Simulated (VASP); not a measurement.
Energy against volume of Ag$_{2}$O (cuprite). All values below come from PBE GGA with D3 dispersion (Becke-Johnson damping), VASP's PBE PAW potentials (set 64) (plane waves; VASP). Numerical set-up: 520 eV cut-off, 7×7×7 Γ-centred mesh, first-order Methfessel-Paxton smearing of 0.10 eV, potentials Ag O.

| V (Å³/atom) | E (eV/atom) |
|---|---|
| 16.786 | -3.86632 |
| 17.322 | -3.88092 |
| 17.858 | -3.88592 |
| 18.393 | -3.88291 |

Q: Fit these four points and predict the energy of the run at 18.929 Å³/atom.

A: A cubic in V^(−2/3), the third-order Birch-Murnaghan form, passes through the four points with V0 = 17.91 Å³/atom and B0 = 79 GPa, and gives -3.8732 eV/atom there. The run gave -3.8733 eV/atom, -0.1 meV/atom from the fit; all five points give B0 = 78 GPa.

The compound is Ag2O in the cuprite structure. It was relaxed first.
